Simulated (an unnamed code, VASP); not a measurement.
**Te2Pt in two plane-wave programs**

Wanted: the spread between two codes on one cell, functional and k mesh. The cell is taken from a series of runs on this material, whose earlier steps may have relaxed, scaled, displaced or heated it; both programs get it as it stands.

Method: plane waves, with VASP 6.6.1 beside it; PBE, in the unnamed code.

## Step 1: The starting structure

The cell holds 3 atoms: 1 Pt and 2 Te. Its edges and angles: a = 3.786 Å, b = 3.875 Å, c = 31.000 Å, α = 90.0°, β = 90.0°, γ = 119.3°. Vacuum lies along c.

## Step 2: unnamed code: zone-centre phonons, PBE

The unnamed code runs on its PAW soft_1 files.

Second derivatives magnify differences that forces hide, and they need a tight electronic threshold.

input.yaml

```yaml
crystal:
  lattice:
    - [3.7864700507, 0.0, 0.0]
    - [-1.8932350253, 3.3805971697, 0.0]
    - [0.0, 0.0, 31.0]
  atoms:
    - { symbol: Pt, position: [0.3372931906, 0.6745863812, 0.3225806452] }
    - { symbol: Te, position: [0.664686738, 0.3293734761, 0.3734176938] }
    - { symbol: Te, position: [0.664686738, 0.3293734761, 0.2717435966] }
  periodic: [true, true, false]
kpoints:
  mp_grid: { grid: [12, 12, 1] }
hamiltonian:
  xc: pbe
  pseudopotentials: { kind: paw, paw: { folder: soft_1 } }
scf:
  occupations: { method: methfessel_paxton, width: 0.2 }
output:
  eigenvalues: true
phonons:
  method: dfpt
```

The run is started by

```
dft run input.yaml --threads 4 --pin off --max-ram 16384MiB --backend cpu --events-out ev --progress --plain --runs-dir out
```

Numbers of over 12 decimals in the logs are rounded to 6 here.

The log of the run:

```text
Warning: crystal.symmetry: narrowed to the stabiliser of the run's FFT grids — unitary ops 4 → 2. A phonons.method: dfpt run fills in the rows of the dynamical matrix that it does not solve by its symmetry operations, which is exact only for operations that map its FFT grids onto themselves: filled in by any other, the frequencies could depend on the order in which like atoms are typed, or, by more than the grids' own error, on where the crystal sits among the grids' points. Excluded: 2 operations. The run can therefore solve more perturbations, solve them on more k-points, or both, and cost more. [rest of the remark cut]
Engine: dft, aarch64-unknown-linux-gnu
Pseudopotentials: kind: paw
Pseudopotential: Pt, paw, valence charge 18, recommended cutoff 420 eV (normal), soft_1/Pt.paw
Pseudopotential: Te, paw, valence charge 16, recommended cutoff 420 eV (normal), soft_1/Te.paw
Functional definition: PBE
  parameter kappa = 0.804
  parameter beta = 0.066725
  exchange = pbe_x(kappa = kappa, mu = beta*pi^2/3)
  correlation = pbe_c(beta = beta)
Crystal: 3 atoms, lattice volume = 396.816 Å³
Basis set: ecut = 420 eV, 7783 PW (Γ), exchange–correlation on 54×54×432 points (8 copies of the dense FFT grid, shifted against one another)
Bands: 30, of which v1, the nominal top of the filled ones, is band 25 counted from 1 (24 counted from 0)
Symmetry: 4 space group operations
k-points: 43 of 144 (irreducible under 2 space group operations, time reversal used)
Non-local potential: Pt, projectors of the file, l = 0: 3, l = 1: 2, l = 2: 2, l = 3: 1
Non-local potential: Te, projectors of the file, l = 0: 2, l = 1: 2, l = 2: 2, l = 3: 1
PAW form: soft (Blöchl's): semilocal exchange-correlation on the pseudo side does not see the compensation charge
PAW one-centre angular grid: Pt, 590 points (default); XC on 64 Gauss nodes
PAW one-centre angular grid: Te, 590 points (default); XC on 64 Gauss nodes
Initial density: superposition of atomic densities (neutral atoms: chi_scale 0, normalization atom)
Initial wavefunctions: pseudopotential atomic-orbital guess
Functional: x = pbe(κ = 0.804, μ = 0.219515), c = pbe(β = 0.066725)
iter 1 solved again at ethr=2.62e-3 eV; its pass at ethr=3.10e-3 eV (dr2=1.31e0 eV) is discarded
SCF iter   1: F=—  HF=-26485.292598 eV  |F-HF|=—  |Δ(HF+E_count)|=         —  Δρ=2.00e-2  dr2=1.32e0  ethr=2.62e-3  ⟨swp⟩=1.5  Hψ=10642  notcnv=0
preconditioner: auto → LDOS  [metal: Δε(μ)=0.046 eV  Ē_g=8.065 eV  σ=0.200 eV  W_gap=0.19  n_scr=40 (ndim 8)  ℏωp=8.7 eV  f_vac=0.763  D(μ)=2.59/eV (n_scr^D=10)  β→1.0]
SCF iter   2: F=—  HF=-26485.063905 eV  |F-HF|=—  |Δ(HF+E_count)|=   2.29e-1  S|Δr|=    0.00e0  Δρ=7.06e-3  dr2=2.64e-1  ethr=2.62e-3  ⟨swp⟩=4.0  Hψ=3329  notcnv=0
SCF iter   3: F=—  HF=-26484.999433 eV  |F-HF|=—  |Δ(HF+E_count)|=   6.45e-2  S|Δr|=    0.00e0  Δρ=3.16e-3  dr2=4.96e-2  ethr=5.28e-4  ⟨swp⟩=3.0  Hψ=3329  notcnv=0  defer=2
SCF iter   4: F=—  HF=-26484.989012 eV  |F-HF|=—  |Δ(HF+E_count)|=   1.04e-2  S|Δr|=    0.00e0  Δρ=1.05e-3  dr2=6.26e-3  ethr=9.92e-5  ⟨swp⟩=3.0  Hψ=2698  notcnv=0  defer=2
SCF iter   5: F=—  HF=-26484.988398 eV  |F-HF|=—  |Δ(HF+E_count)|=   6.14e-4  S|Δr|=    0.00e0  Δρ=2.81e-4  dr2=5.08e-4  ethr=1.25e-5  ⟨swp⟩=3.1  Hψ=2671  notcnv=0  defer=2
SCF iter   6: F=—  HF=-26484.988568 eV  |F-HF|=—  |Δ(HF+E_count)|=   1.70e-4  S|Δr|=    0.00e0  Δρ=6.68e-5  dr2=3.23e-5  ethr=1.02e-6  ⟨swp⟩=2.8  Hψ=2087  notcnv=0  defer=2
SCF iter   7: F=—  HF=-26484.988568 eV  |F-HF|=—  |Δ(HF+E_count)|=   8.05e-7  S|Δr|=    0.00e0  Δρ=1.57e-5  dr2=1.24e-6  ethr=6.47e-8  ⟨swp⟩=3.6  Hψ=2749  notcnv=0  defer=2
SCF iter   8: F=—  HF=-26484.988677 eV  |F-HF|=—  |Δ(HF+E_count)|=   1.08e-4  S|Δr|=    0.00e0  Δρ=4.99e-6  dr2=1.36e-7  ethr=2.49e-9  ⟨swp⟩=3.4  Hψ=2801  notcnv=0  defer=2
SCF iter   9: F=—  HF=-26484.988677 eV  |F-HF|=—  |Δ(HF+E_count)|=   9.83e-8  S|Δr|=    0.00e0  Δρ=1.94e-6  dr2=2.02e-8  ethr=2.72e-10  ⟨swp⟩=3.0  Hψ=2722  notcnv=0  defer=2
SCF iter  10: F=—  HF=-26484.988677 eV  |F-HF|=—  |Δ(HF+E_count)|=   1.06e-8  S|Δr|=    0.00e0  Δρ=5.25e-7  dr2=1.16e-9  ethr=4.03e-11  ⟨swp⟩=3.0  Hψ=2747  notcnv=0  defer=2
SCF iter  11: F=—  HF=-26484.988677 eV  |F-HF|=—  |Δ(HF+E_count)|=   1.10e-8  S|Δr|=    0.00e0  Δρ=1.89e-7  dr2=2.05e-10  ethr=2.32e-12  ⟨swp⟩=4.0  Hψ=3242  notcnv=0  defer=2
SCF iter  12: F=—  HF=-26484.988677 eV  |F-HF|=—  |Δ(HF+E_count)|=   1.46e-9  S|Δr|=    0.00e0  Δρ=5.35e-8  dr2=3.28e-11  ethr=1.00e-12  ⟨swp⟩=2.7  Hψ=2251  notcnv=0  defer=2
SCF iter  13: F=-26484.988677 eV  HF=-26484.988677 eV  |F-HF|=1.60e-10  |Δ(HF+E_count)|=  5.24e-10  S|Δr|=    0.00e0  Δρ=2.19e-8  dr2=6.70e-12  ethr=1.00e-12  ⟨swp⟩=15.2  Hψ=9656  notcnv=0
SCF 1 converged in 13 iterations: F = -26484.988677 eV  dr2 = 6.70e-12
  greatest PAW one-centre occupation: 1.000 electrons in one spin orbital (limit 2), on the Pt atom at site 0 (counted from 0), in its partial waves of l = 0
DFPT response loops at Γ: preconditioner auto → none (partly filled bands, converged f_vac=0.765); β = 0.50; Broyden in place of MSR1
SCF converged after 13 iterations
Stability not checked: this state was not tested for a lower state beside it, because cold or Methfessel-Paxton smearing, or corrected tetrahedra, fill the levels in a way that the test cannot read (fill_not_monotonic; see scf.lower_state_search)
Free energy (F): -26484.988677 eV
Harris-Foulkes:  -26484.988677 eV  (|F-HF|=1.60e-10)
Internal energy: -26484.983434 eV  (E = F + TS)
E sigma→0 (E₀):  -26484.987366 eV
Entropy (-TS):   -0.005243 eV (-1.748 meV/atom)
Fermi energy:    -4.114100 eV
--- Per-component energies (eV) ---
  E_band       = -1586.576185
  E_kinetic    = 941.403691
  E_local      = -114584.949836  (includes V_loc(G=0)·N_el)
  E_nonlocal   = 333.989713
  E_hartree    = 56652.062637
  E_xc         = -476.904471
  E_vxc        = -474.614364  (∫ρ·V_xc dr)
  E_paw        = -18824.746665  (= ΣΔE_a)
  E_vpaw       = -1106.532632  (= ΣTr[D̂ρ^β])
  E_aug_tail   = 0.001261  (compensation charges beyond the density's cutoff)
  E_ewald      = 49474.160236
  E_smearing   = -0.005243  (= −TS)
  E_closure    = 0.000000  (closes the sum)
  Σ components = -26484.988677   (vs F -26484.988677, Δ=0.00e0)
--- Band table (eV; the first three rows and the last of 43) ---
  k-point 0: bands = [... 21 lower, -6.8776, -5.5545, -3.2857, -3.1098, -3.0844, -2.9680, -1.3732 (-1.3732°), -0.3912, ... 1 higher]
  k-point 1: bands = [... 21 lower, -6.9367, -5.4647, -3.7826, -3.4759, -3.1648, -3.0510, -0.9757 (-0.9759°), -0.2702, ... 1 higher]
  k-point 2: bands = [... 21 lower, -7.1231, -5.3699, -4.5941, -4.0698, -3.6515, -2.9665, -0.5007 (-0.5012°), 0.0026, ... 1 higher]
  k-point 42: bands = [... 21 lower, -7.5271, -6.7399, -6.6577, -5.3743, -3.9881, -2.8589, -0.9992, 0.6030, ... 1 higher]
  ° read free of the cell's end (the report's vacuum.weakly_bound_levels)
--- Phonons (Γ-DFPT): 9 representative perturbations + reference, on 43 of 144 k-points (Σ response iterations 40) ---
  ASR residual: 1.715e-4 → 0.000e0 eV/Å²; symmetrization residual: 7.713e-5 eV/Å²
  The last average, over the group as it would stand without the narrowing to the FFT grids, took up to 2.061e-5 eV/Å² of the zone centre's force constants
  ASR residual per site (eV/Å²): 1.71e-4 4.45e-5 3.63e-5
  Γ frequencies (cm⁻¹): 0.00 0.00 0.00 88.94 90.38 112.15 120.37 122.28 149.78
  non-analytic LO–TO correction: not included (Born effective charges unavailable; polar crystals: no LO–TO splitting at Γ)
```

The job ended after 3.1 min (4 threads of Arm Neoverse V1, shared host; peak memory 1.9 GiB).

The column dr2 measures how far the density is from self-consistency, as an energy; F and HF (Harris–Foulkes) agree once it is small.

[end of part 1 of 2]

[Lines on the potential files, build, host, timing and source positions are cut from VASP's logs without a mark.]

[Logs are printed without paths, hosts, clocks, repeated set-up lines and the standing remarks that a program may print on its own settings, such as how far it seeks lower states.]

[Hosts, paths, dates, database ids (printed as entryN), source tags and the programs' standing remarks are cut or masked in the printed files.]

[VASP runs that did not converge can be left out without a line of their own.]
